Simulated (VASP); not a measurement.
# CdTe in VASP: how settings move the PBEsol relaxation, part 2 of 3

The system is CdTe built on the rocksalt prototype, a generated structure that needn't be the ground state.

VASP 6.6.1, plane waves, PAW; reference level PBEsol. The steps go on from the part before.

### Step 3. Variant 2

Input file INCAR:

```
ENCUT = 600.000000
SIGMA = 0.020000
EDIFF = 1.00e-07
EDIFFG = -5.00e-03
GGA = PS
PREC = Accurate
IBRION = 2
ISIF = 3
ISMEAR = -1
NBANDS = 16
NSW = 40
LASPH = .TRUE.
LCHARG = .FALSE.
LWAVE = .FALSE.
LREAL = .FALSE.
LDAU = .TRUE.
LDAUTYPE = 2
LDAUL = 2 -1
LDAUU = 1.0 0
LDAUJ = 0 0
LMAXMIX = 4
NELM = 88
```

Input file KPOINTS:

```
KPOINTS created by Atomic Simulation Environment
0
Gamma
6 6 6
0 0 0
```

Input file POSCAR:

```
Cd Te
 1.0000000000000000
     0.0000000000000000    3.0655637050651565    3.0655637050651565
     3.0655637050651565    0.0000000000000000    3.0655637050651565
     3.0655637050651565    3.0655637050651565    0.0000000000000000
 Cd  Te
   1   1
Cartesian
  0.0000000000000000  0.0000000000000000  0.0000000000000000
  3.0655637050651565  3.0655637050651565  3.0655637050651565
```

Run with:

```bash
> mpirun -np 1 vasp_std
```

Printed to the terminal (iteration lines stand in OSZICAR):

```text
POSCAR found type information on POSCAR CdTe
 POSCAR found :  2 types and       2 ions
 -----------------------------------------------------------------------------
|                                                                             |
|                                                                             |
|     You enforced a specific xc type in the INCAR file but a different       |
|     I HOPE YOU KNOW WHAT YOU ARE DOING!                                     |
|                                                                             |
 -----------------------------------------------------------------------------

 LDA part: xc-table for (Slater+PW92), standard interpolation
 POSCAR, INCAR and KPOINTS ok, starting setup
 FFT: planning ... GRIDC
 FFT: planning ... GRID_SOFT
 FFT: planning ... GRID
 WAVECAR not read
 entering main loop
 curvature:   0.00 expect dE= 0.000E+00 dE for cont linesearch  0.000E+00
 search vector abs. value=  0.787E-01
 bond charge predicted
 trial-energy change:   -0.030267  1 .order   -0.027781   -0.078656    0.023094
 bond charge predicted
 curvature:  -0.38 expect dE=-0.104E-07 dE for cont linesearch -0.104E-07
 search vector abs. value=  0.274E-07
 reached required accuracy - stopping structural energy minimisation
```

OSZICAR:

```text
N       E                     dE             d eps       ncg     rms          rms(c)
DAV:   1     0.103649519583E+03    0.10365E+03   -0.92018E+03   536   0.111E+03
DAV:   2    -0.169439938109E+01   -0.10534E+03   -0.99792E+02   624   0.250E+02
DAV:   3    -0.524499574520E+01   -0.35506E+01   -0.35016E+01   624   0.467E+01
DAV:   4    -0.526828091433E+01   -0.23285E-01   -0.23283E-01   728   0.358E+00
DAV:   5    -0.526847611826E+01   -0.19520E-03   -0.19520E-03   632   0.252E-01    0.545E+00
DAV:   6    -0.500310549199E+01    0.26537E+00   -0.45928E-01   584   0.798E+00    0.447E+00
DAV:   7    -0.498628048351E+01    0.16825E-01   -0.92259E-02   560   0.211E+00    0.176E+00
DAV:   8    -0.498550473037E+01    0.77575E-03   -0.14582E-02   568   0.144E+00    0.512E-01
DAV:   9    -0.498510064262E+01    0.40409E-03   -0.26607E-03   608   0.608E-01    0.723E-02
DAV:  10    -0.498497913710E+01    0.12151E-03   -0.32402E-04   560   0.211E-01    0.517E-02
DAV:  11    -0.498498624598E+01   -0.71089E-05   -0.61614E-05   616   0.482E-02    0.191E-02
DAV:  12    -0.498499214940E+01   -0.59034E-05   -0.28379E-05   544   0.388E-02    0.118E-02
DAV:  13    -0.498498605338E+01    0.60960E-05   -0.79488E-06   560   0.231E-02    0.252E-03
DAV:  14    -0.498498605260E+01    0.78489E-09   -0.11280E-06   624   0.607E-03    0.350E-03
DAV:  15    -0.498498595455E+01    0.98041E-07   -0.50648E-08   408   0.170E-03
   1 F= -.49849860E+01 E0= -.49838591E+01  d E =-.498499E+01
       N       E                     dE             d eps       ncg     rms          rms(c)
DAV:   1    -0.601551234561E+01   -0.10305E+01   -0.18206E+01   608   0.457E+01    0.656E+00
DAV:   2    -0.509989477092E+01    0.91562E+00   -0.23135E+00   600   0.216E+01    0.185E+00
DAV:   3    -0.502239908402E+01    0.77496E-01   -0.16207E-01   576   0.359E+00    0.144E+00
DAV:   4    -0.501608279228E+01    0.63163E-02   -0.87193E-03   536   0.725E-01    0.625E-01
DAV:   5    -0.501521028965E+01    0.87250E-03   -0.88429E-04   624   0.297E-01    0.218E-01
DAV:   6    -0.501526262727E+01   -0.52338E-04   -0.37079E-04   600   0.189E-01    0.679E-02
DAV:   7    -0.501525164326E+01    0.10984E-04   -0.13757E-05   544   0.313E-02    0.149E-02
DAV:   8    -0.501525249155E+01   -0.84829E-06   -0.18813E-06   600   0.994E-03    0.269E-03
DAV:   9    -0.501525259303E+01   -0.10148E-06   -0.16450E-07   408   0.407E-03    0.115E-03
DAV:  10    -0.501525260885E+01   -0.15815E-07   -0.17425E-08   280   0.888E-04
   2 F= -.50152526E+01 E0= -.50144410E+01  d E =-.302667E-01
       N       E                     dE             d eps       ncg     rms          rms(c)
DAV:   1    -0.505721563726E+01   -0.41963E-01   -0.76919E-01   608   0.989E+00    0.149E+00
DAV:   2    -0.502205504610E+01    0.35161E-01   -0.79852E-02   576   0.393E+00    0.507E-01
DAV:   3    -0.501813901435E+01    0.39160E-02   -0.76715E-03   592   0.918E-01    0.420E-01
DAV:   4    -0.501765525620E+01    0.48376E-03   -0.62511E-04   536   0.189E-01    0.954E-02
DAV:   5    -0.501763162241E+01    0.23634E-04   -0.55421E-05   544   0.891E-02    0.370E-02
DAV:   6    -0.501763312311E+01   -0.15007E-05   -0.17641E-05   576   0.472E-02    0.882E-03
DAV:   7    -0.501763285729E+01    0.26582E-06   -0.14984E-06   608   0.146E-02    0.222E-03
DAV:   8    -0.501763291544E+01   -0.58159E-07   -0.13755E-07   328   0.367E-03
   3 F= -.50176329E+01 E0= -.50167756E+01  d E =-.326470E-01
```

Parts of OUTCAR:

```text
k-points           NKPTS =     16   k-points in BZ     NKDIM =     16   number of bands    NBANDS=     16

   NELECT =      18.0000    total number of electrons

   dimension x,y,z NGX =    36 NGY =   36 NGZ =   36
   dimension x,y,z NGXF=    72 NGYF=   72 NGZF=   72

  energy-cutoff  :      600.00
  volume of cell :       54.22
      direct lattice vectors                 reciprocal lattice vectors
     0.000000000  3.004138360  3.004138360    -0.166437075  0.166437075  0.166437075
     3.004138360 -0.000000000  3.004138360     0.166437075 -0.166437075  0.166437075
     3.004138360  3.004138360 -0.000000000     0.166437075  0.166437075 -0.166437075

 k-points in reciprocal lattice and weights: KPOINTS created by Atomic Simulation Env
   0.00000000  0.00000000  0.00000000       0.005
   0.16666667  0.00000000  0.00000000       0.037
   0.33333333  0.00000000  0.00000000       0.037
   0.50000000  0.00000000  0.00000000       0.019
   0.16666667  0.16666667  0.00000000       0.028
   0.33333333  0.16666667  0.00000000       0.111
   0.50000000  0.16666667  0.00000000       0.111
  -0.33333333  0.16666667  0.00000000       0.111
[... 8 more k-points ...]

 E-fermi :   4.3409

 k-point     1 :       0.0000    0.0000    0.0000
  band No.  band energies     occupation
      1      -7.6255      2.00000
      2      -4.4925      2.00000
      3      -4.4925      2.00000
      4      -4.4387      2.00000
      5      -4.4387      2.00000
      6      -4.4387      2.00000
      7       3.7992      2.00000
      8       3.7992      2.00000
      9       3.7992      2.00000
     10       4.7842      0.00000
     11      11.3315      0.00000
     12      11.3315      0.00000
     13      11.3315      0.00000
     14      12.1046      0.00000
     15      12.1046      0.00000
     16      12.1046      0.00000

 k-point     2 :       0.1667    0.0000    0.0000
  band No.  band energies     occupation
      1      -7.3888      2.00000
      2      -4.5302      2.00000
      3      -4.5302      2.00000
      4      -4.4490      2.00000
      5      -4.4186      2.00000
      6      -4.4186      2.00000
      7       1.7484      2.00000
      8       3.8869      2.00000
      9       3.8869      2.00000
     10       6.5103      0.00000
     11       9.9958      0.00000
     12      10.3862      0.00000
     13      10.3862      0.00000
     14      11.7682      0.00000
     15      12.1027      0.00000
     16      12.1027      0.00000

 k-point     3 :       0.3333    0.0000    0.0000
  band No.  band energies     occupation
      1      -6.8028      2.00000
      2      -4.6104      2.00000
      3      -4.6104      2.00000
      4      -4.4854      2.00000
      5      -4.3713      2.00000
      6      -4.3713      2.00000
      7      -0.2988      2.00000
      8       4.1079      1.99998
      9       4.1079      1.99998
     10       7.0707      0.00000
     11       8.8298      0.00000
     12       8.8298      0.00000
     13       9.4044      0.00000
     14      12.6371      0.00000
     15      13.6509      0.00000
     16      13.6509      0.00000

[... the tables of k-points 4 to 16 left out ...]

  Total        0.0006143      0.0006143      0.0006143      0.0000000     -0.0000000     -0.0000000
  in kB        0.0181496      0.0181496      0.0181496      0.0000000     -0.0000000     -0.0000000
  external PRESSURE =       0.0181496 kB  Pullay stress =       0.0000000 kB

 POSITION                                       TOTAL-FORCE (eV/Angst)
 -----------------------------------------------------------------------------------
      0.00000      0.00000      0.00000         0.000000      0.000000     -0.000000
      3.00414      3.00414      3.00414        -0.000000     -0.000000      0.000000
 -----------------------------------------------------------------------------------
    total drift:                               -0.000000      0.000000      0.000000

  FREE ENERGIE OF THE ION-ELECTRON SYSTEM (eV)
  ---------------------------------------------------
  free  energy   TOTEN  =        -5.0176329154 eV

  energy  without entropy=       -5.0159182366  energy(sigma->0) =       -5.01677558
```

CONTCAR

```
Cd Te
   1.00000000000000
     0.0000000000000000    3.0041383596698332    3.0041383596698332
     3.0041383596698332   -0.0000000000000000    3.0041383596698332
     3.0041383596698332    3.0041383596698332   -0.0000000000000000
  Cd              Te
     1     1
Direct
     0.0000000000000000    0.0000000000000000    0.0000000000000000
     0.5000000000000000    0.5000000000000000    0.5000000000000000

  0.00000000E+00  0.00000000E+00  0.00000000E+00
  0.00000000E+00  0.00000000E+00  0.00000000E+00
```

Wall time 52 s (1 MPI rank of Intel Xeon Platinum 8488C, shared host); peak memory 0.21 GiB.

Ionic steps:

| step | energy change (meV/atom) | largest force (eV/Å) | pressure (GPa) | volume (Å³/atom) |
| --- | --- | --- | --- | --- |
| 1 | 0.0 | 0.0000 | -2.90 | 28.809 |
| 2 | -15.1 | 0.0000 | 0.92 | 26.690 |
| 3 | -16.3 | 0.0000 | 0.00 | 27.112 |

Changed: LDAU = .TRUE., LDAUTYPE = 2, LDAUL = 2 -1, LDAUU = 1.0 0, LDAUJ = 0 0, LMAXMIX = 4, NELM = 88. VASP runs to the end. Its total energy is on another scale than the reference's.

(Continued in part 3 of 3.)
